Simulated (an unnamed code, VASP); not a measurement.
# ZrSi2N4 (ZrSi2N4, 3 layers, AA') in two plane-wave programs

One calculation is typed for both programs; each brings its own data sets. How far apart do they land? The structure shown is the start of the unnamed-code relaxation below; VASP solves that cell, so the two are compared at the walk's first step.

Method: plane waves, with VASP 6.6.1 beside it; LDA, in the unnamed code.

## (1) The starting structure

The cell holds 21 atoms: 12 N, 6 Si and 3 Zr. Cell: a = 2.920 Å, b = 2.920 Å, c = 88.592 Å, α = 90.0°, β = 90.0°, γ = 120.0°. Vacuum lies along c.

Coordinates:

```cif
data_structure
_symmetry_space_group_name_H-M 'P 1'
_symmetry_Int_Tables_number 1
_cell_length_a 2.9200
_cell_length_b 2.9200
_cell_length_c 88.5925
_cell_angle_alpha 90.000
_cell_angle_beta 90.000
_cell_angle_gamma 120.000
_cell_volume 654.17
loop_
_atom_site_label
_atom_site_type_symbol
_atom_site_fract_x
_atom_site_fract_y
_atom_site_fract_z
_atom_site_occupancy
N1 N 0.00000 0.00000 0.33750 1
N2 N 0.33333 0.66667 0.36255 1
N3 N 0.33333 0.66667 0.39670 1
N4 N 0.00000 0.00000 0.42175 1
N5 N 0.33333 0.66667 0.45787 1
N6 N 0.00000 0.00000 0.48293 1
N7 N 0.00000 0.00000 0.51707 1
N8 N 0.33333 0.66667 0.54213 1
N9 N 0.00000 0.00000 0.57825 1
N10 N 0.33333 0.66667 0.60330 1
N11 N 0.33333 0.66667 0.63745 1
N12 N 0.00000 0.00000 0.66250 1
Si13 Si 0.33333 0.66667 0.34280 1
Si14 Si 0.33333 0.66667 0.41645 1
Si15 Si 0.00000 0.00000 0.46317 1
Si16 Si 0.00000 0.00000 0.53683 1
Si17 Si 0.33333 0.66667 0.58355 1
Si18 Si 0.33333 0.66667 0.65720 1
Zr19 Zr 0.00000 0.00000 0.37963 1
Zr20 Zr 0.33333 0.66667 0.50000 1
Zr21 Zr 0.00000 0.00000 0.62037 1
```

## (2) the unnamed code: relaxation, LDA

The unnamed code runs on its default PAW (the set named soft_2) files.

The two programs are compared at the cell with which this relaxation starts, whose forces are those of its first step.

File input.yaml:

```yaml
crystal:
  lattice:
    - [2.92, 0.0, 0.0]
    - [-1.46, 2.5287941791, 0.0]
    - [0.0, 0.0, 88.5924572804]
  atoms:
    - { symbol: "N", position: [0.0, 0.0, 0.3375005155] }
    - { symbol: Si, position: [0.3333333333, 0.6666666667, 0.3427992993] }
    - { symbol: "N", position: [0.3333333333, 0.6666666667, 0.3625526739] }
    - { symbol: Zr, position: [0.0, 0.0, 0.3796268582] }
    - { symbol: "N", position: [0.3333333333, 0.6666666667, 0.3967010423] }
    - { symbol: Si, position: [0.3333333333, 0.6666666667, 0.416454417] }
    - { symbol: "N", position: [0.0, 0.0, 0.4217532008] }
    - { symbol: "N", position: [0.3333333333, 0.6666666667, 0.4578736573] }
    - { symbol: Si, position: [0.0, 0.0, 0.4631724412] }
    - { symbol: "N", position: [0.0, 0.0, 0.4829258158] }
    - { symbol: Zr, position: [0.3333333333, 0.6666666667, 0.5] }
    - { symbol: "N", position: [0.0, 0.0, 0.5170741842] }
    - { symbol: Si, position: [0.0, 0.0, 0.5368275588] }
    - { symbol: "N", position: [0.3333333333, 0.6666666667, 0.5421263427] }
    - { symbol: "N", position: [0.0, 0.0, 0.5782467992] }
    - { symbol: Si, position: [0.3333333333, 0.6666666667, 0.583545583] }
    - { symbol: "N", position: [0.3333333333, 0.6666666667, 0.6032989577] }
    - { symbol: Zr, position: [0.0, 0.0, 0.6203731418] }
    - { symbol: "N", position: [0.3333333333, 0.6666666667, 0.6374473261] }
    - { symbol: Si, position: [0.3333333333, 0.6666666667, 0.6572007007] }
    - { symbol: "N", position: [0.0, 0.0, 0.6624994845] }
  periodic: [true, true, false]
kpoints:
  mp_grid: { grid: [11, 11, 1] }
hamiltonian:
  xc: lda
scf:
  occupations: { method: fermi_dirac, width: 0.05 }
  convergence: { dr2_threshold: 1.0e-09 }
relax:
  f_tol: 0.015
  max_steps: 90
  cell: {}
output:
  write_potential: true
  write_density: true
  volumetric_format: npy
```

Launch:

```sh
$ dft run input.yaml --threads 4 --pin off --max-ram 12288MiB --backend cpu --events-out ev --progress --plain --runs-dir out
```

Numbers of over 12 decimals in the logs are rounded to 6 here.

The log of the run:

```text
Warning: relax.cell: scf.convergence.dr2_threshold = 1e-9 eV is looser than the 1.39548352538e-10 eV advised for a relaxation that steers and ends on the stress (1e-10 eV for each atom of the cell: 21, times the square of relax.cell.stress_2d_tol = 0.05 N/m over 38.8 Å (the atoms' height at the walk's start and 5 Å past either face), 1.289e-2 GPa, over a crystal's default 0.05). What an SCF threshold leaves in a stress goes as its square root, and in the free energy as the threshold itself, and one threshold admits the most on a small cell: [figures from the program's tests cut] Set scf.convergence.dr2_threshold to 1.39548352538e-10 eV or tighter. [rest of the remark cut]
Engine: dft, aarch64-unknown-linux-gnu
Pseudopotentials: kind: paw
Pseudopotential: N, paw, valence charge 5, recommended cutoff 420 eV (normal), N.paw
Pseudopotential: Si, paw, valence charge 4, recommended cutoff 420 eV (normal), Si.paw
Pseudopotential: Zr, paw, valence charge 12, recommended cutoff 420 eV (normal), Zr.paw
Functional definition: SPW92
  exchange = slater_x
  correlation = pw_c
Crystal: 21 atoms, lattice volume = 654.174 Å³
Basis set: ecut = 420 eV, 12681 PW (Γ)
Bands: 81, of which v1, the nominal top of the filled ones, is band 60 counted from 1 (59 counted from 0)
Symmetry: 12 space group operations
Space group: P-6m2 (ITA 187), of the structure as read, at distance tolerance 8.7e-5 Å
k-points: 16 of 121 (time reversal used)
Non-local potential: N, projectors of the file, l = 0: 2, l = 1: 2, l = 2: 1
Non-local potential: Si, projectors of the file, l = 0: 2, l = 1: 2, l = 2: 2
Non-local potential: Zr, projectors of the file, l = 0: 3, l = 1: 2, l = 2: 2, l = 3: 2
PAW form: soft (Blöchl's): semilocal exchange-correlation on the pseudo side does not see the compensation charge
PAW frozen core: N, regenerated for the run's functional, and the local potential with it (the file was generated under x = pbe(κ = 0.804, μ = 0.219515), c = pbe(β = 0.066725))
PAW frozen core: Si, regenerated for the run's functional, and the local potential with it (the file was generated under x = pbe(κ = 0.804, μ = 0.219515), c = pbe(β = 0.066725))
PAW frozen core: Zr, regenerated for the run's functional, and the local potential with it (the file was generated under x = pbe(κ = 0.804, μ = 0.219515), c = pbe(β = 0.066725))
PAW one-centre angular grid: N, 110 points (default); XC on 64 Gauss nodes
PAW one-centre angular grid: Si, 110 points (default); XC on 64 Gauss nodes
PAW one-centre angular grid: Zr, 590 points (default); XC on 64 Gauss nodes
Initial density: superposition of atomic densities (neutral atoms: chi_scale 0, normalization atom), corrected by the library's trained network
Initial wavefunctions: pseudopotential atomic-orbital guess
Functional: x = slater, c = lda
SCF iter   1: F=—  HF=-20390.438889 eV  |F-HF|=—  |Δ(HF+E_count)|=         —  Δρ=7.09e-3  dr2=4.77e-1  ethr=1.77e-3  ⟨swp⟩=10.8  Hψ=9500  notcnv=0  defer=146
preconditioner: auto → LDOS  [metal: Δε(μ)=0.049 eV  Ē_g=11.190 eV  σ=0.050 eV  W_gap=0.23  n_scr=56 (ndim 8)  ℏωp=14.2 eV  f_vac=0.637  D(μ)=3.00/eV (n_scr^D=24)  β→1.0]
SCF iter   2: F=—  HF=-20390.488585 eV  |F-HF|=—  |Δ(HF+E_count)|=   4.97e-2  Δρ=7.68e-3  dr2=5.97e-1  ethr=3.98e-4  ⟨swp⟩=4.5  Hψ=3343  notcnv=0  defer=177
SCF iter   3: F=—  HF=-20390.371022 eV  |F-HF|=—  |Δ(HF+E_count)|=   1.18e-1  Δρ=1.44e-3  dr2=1.53e-2  ethr=3.98e-4  ⟨swp⟩=2.9  Hψ=2195  notcnv=0  defer=177
SCF iter   4: F=—  HF=-20390.366927 eV  |F-HF|=—  |Δ(HF+E_count)|=   4.09e-3  Δρ=2.83e-4  dr2=5.32e-4  ethr=1.28e-5  ⟨swp⟩=4.1  Hψ=3491  notcnv=0  defer=177
SCF iter   5: F=—  HF=-20390.367016 eV  |F-HF|=—  |Δ(HF+E_count)|=   8.87e-5  Δρ=1.10e-4  dr2=8.58e-5  ethr=4.43e-7  ⟨swp⟩=3.1  Hψ=2769  notcnv=0  defer=177
SCF iter   6: F=—  HF=-20390.367045 eV  |F-HF|=—  |Δ(HF+E_count)|=   2.87e-5  Δρ=3.79e-5  dr2=8.99e-6  ethr=7.15e-8  ⟨swp⟩=2.9  Hψ=2289  notcnv=0  defer=177
SCF iter   7: F=—  HF=-20390.367185 eV  |F-HF|=—  |Δ(HF+E_count)|=   1.40e-4  Δρ=1.74e-5  dr2=2.91e-6  ethr=7.49e-9  ⟨swp⟩=4.0  Hψ=2973  notcnv=0  defer=177
SCF iter   8: F=—  HF=-20390.367185 eV  |F-HF|=—  |Δ(HF+E_count)|=   3.25e-7  Δρ=4.05e-6  dr2=1.60e-7  ethr=2.43e-9  ⟨swp⟩=2.7  Hψ=2151  notcnv=0  defer=177
[...]
SCF converged after 5 iterations
Free energy (F): -20394.803548 eV
Harris-Foulkes:  -20394.803548 eV  (|F-HF|=3.97e-9)
Internal energy: -20394.803545 eV  (E = F + TS)
E sigma→0 (E₀):  -20394.803547 eV
Entropy (-TS):   -0.000003 eV (-0.000 meV/atom)
Fermi energy:    -5.866450 eV
--- Per-component energies (eV) ---
  E_band       = -2146.806239
  E_kinetic    = 2886.087741
  E_local      = -2132340.079292  (includes V_loc(G=0)·N_el)
  E_nonlocal   = 955.817419
  E_hartree    = 1064328.393502
  E_xc         = -1544.537903
  E_vxc        = -1794.359193  (∫ρ·V_xc dr)
  E_paw        = -12883.644979  (= ΣΔE_a)
  E_vpaw       = -511.081218  (= ΣTr[D̂ρ^β])
  E_aug_tail   = 0.001227  (compensation charges beyond the density's cutoff)
  E_ewald      = 1058200.581025
  E_core_change = 2.577716  (= ΣΔE_core)
  E_smearing   = -0.000003  (= −TS)
  E_closure    = -0.000000  (closes the sum)
  Σ components = -20394.803548   (vs F -20394.803548, Δ=0.00e0)
--- Forces (eV/Å), atoms counted from 1 ---
  atom   1  N      0.00000000    -0.00000000    -0.00000570
  atom   2  Si     0.00000000     0.00000000     0.00077742
  atom   3  N      0.00000000    -0.00000000    -0.00252308
  atom   4  Zr    -0.00000000    -0.00000000     0.00000238
  atom   5  N      0.00000000    -0.00000000     0.00185490
  atom   6  Si     0.00000000     0.00000000     0.00055735
  atom   7  N     -0.00000000    -0.00000000    -0.00074733
  atom   8  N      0.00000000     0.00000000     0.00085092
  atom   9  Si     0.00000000    -0.00000000    -0.00104194
  atom  10  N     -0.00000000     0.00000000    -0.00155807
  atom  11  Zr     0.00000000     0.00000000     0.00000000
  atom  12  N     -0.00000000     0.00000000     0.00155807
  atom  13  Si     0.00000000    -0.00000000     0.00104194
  atom  14  N      0.00000000     0.00000000    -0.00085092
  atom  15  N     -0.00000000    -0.00000000     0.00074733
  atom  16  Si     0.00000000     0.00000000    -0.00055735
  atom  17  N      0.00000000    -0.00000000    -0.00185490
  atom  18  Zr    -0.00000000    -0.00000000    -0.00000238
  atom  19  N      0.00000000    -0.00000000     0.00252308
  atom  20  Si     0.00000000     0.00000000    -0.00077742
  atom  21  N      0.00000000    -0.00000000     0.00000570
  max |Σ_I F_I| component: 6.48e-16 eV/Å
--- 2D stress c σ (N/m, compression-positive) ---
        0.032725      -0.000000       0.000000
       -0.000000       0.032725       0.000000
        0.000000       0.000000       0.000000
  P = ½ c Tr σ = 0.0327 N/m
--- Band table (eV; the first three rows and the last of 16) ---
  k-point 0: bands = [... 56 lower, -7.5253, -7.5253, -7.2090, -6.8412, -4.3070, -4.2686, -4.2249, -2.3155, ... 17 higher]
  k-point 1: bands = [... 56 lower, -7.5691, -7.4155, -7.1532, -6.8615, -4.3024, -4.2869, -4.2769, -2.3201, ... 17 higher]
  k-point 2: bands = [... 56 lower, -7.7072, -7.4791, -7.2042, -6.9806, -4.7110, -4.7029, -4.7020, -2.2492, ... 17 higher]
  k-point 15: bands = [... 56 lower, -7.2386, -6.5742, -6.4767, -6.4378, -4.6749, -4.6698, -4.6697, -1.6386, ... 17 higher]
  the weakly bound empty levels are not read free of the cell's end (no_gap_told)
--- Relaxed structure (15 steps of the walk, 15 accepted, 2 SCFs on fresh bases) ---
  F+E_penalty+E_count = -20394.80354807 eV   max|allowed force component| = 2.523e-3 eV/Å   (the final SCF, on the basis selected at the relaxed cell)
  cell:  # Å, volume = 696.1418 Å³
    - [3.012210, 5.118658166232025e-18, 0]
    - [-1.506105, 2.608650, 0]
    - [0, 0, 88.5924572804]
  atoms:
    - { symbol: N, position: [1.1953951192966228e-18, -1.6573624137598783e-17, 0.354205] }
    - { symbol: Si, position: [0.333333, 0.666667, 0.359400] }
    - { symbol: N, position: [0.333333, 0.666667, 0.378866] }
    - { symbol: Zr, position: [3.085904105507266e-18, -1.65736241375988e-17, 0.392964] }
    - { symbol: N, position: [0.333333, 0.666667, 0.407068] }
    - { symbol: Si, position: [0.333333, 0.666667, 0.426523] }
    - { symbol: N, position: [5.031975447761544e-18, -1.65736241375988e-17, 0.431624] }
    - { symbol: N, position: [0.333333, 0.666667, 0.461339] }
    - { symbol: Si, position: [8.738681467509884e-18, -1.657362413759837e-17, 0.466441] }
    - { symbol: N, position: [8.905884369808332e-18, -1.6573624137598355e-17, 0.485896] }
    - { symbol: Zr, position: [0.333333, 0.666667, 0.500000] }
    - { symbol: N, position: [1.2241220860838132e-17, -1.6573624137598373e-17, 0.514104] }
    - { symbol: Si, position: [1.2408423763136648e-17, -1.6573624137598382e-17, 0.533559] }
    - { symbol: N, position: [0.333333, 0.666667, 0.538661] }
    - { symbol: N, position: [1.6115129782886736e-17, -1.6573624137598795e-17, 0.568376] }
    - { symbol: Si, position: [0.333333, 0.666667, 0.573477] }
    - { symbol: N, position: [0.333333, 0.666667, 0.592932] }
    - { symbol: Zr, position: [1.8061201125140908e-17, -1.6573624137598792e-17, 0.607036] }
    - { symbol: N, position: [0.333333, 0.666667, 0.621134] }
    - { symbol: Si, position: [0.333333, 0.666667, 0.640600] }
    - { symbol: N, position: [1.9951710111351602e-17, -1.6573624137598774e-17, 0.645795] }
```

The job ended after 10 min (4 threads of Arm Neoverse V2, shared host; peak memory 2 GiB).

[end of part 1 of 2]

[Lines on the potential files, build, host, timing and source positions are cut from VASP's logs without a mark.]

[Logs are printed without paths, hosts, clocks, repeated set-up lines and the standing remarks that a program may print on its own settings, such as how far it seeks lower states.]

[Hosts, paths, dates, database ids (printed as entryN), source tags and the programs' standing remarks are cut or masked in the printed files.]

[VASP runs that did not converge can be left out without a line of their own.]
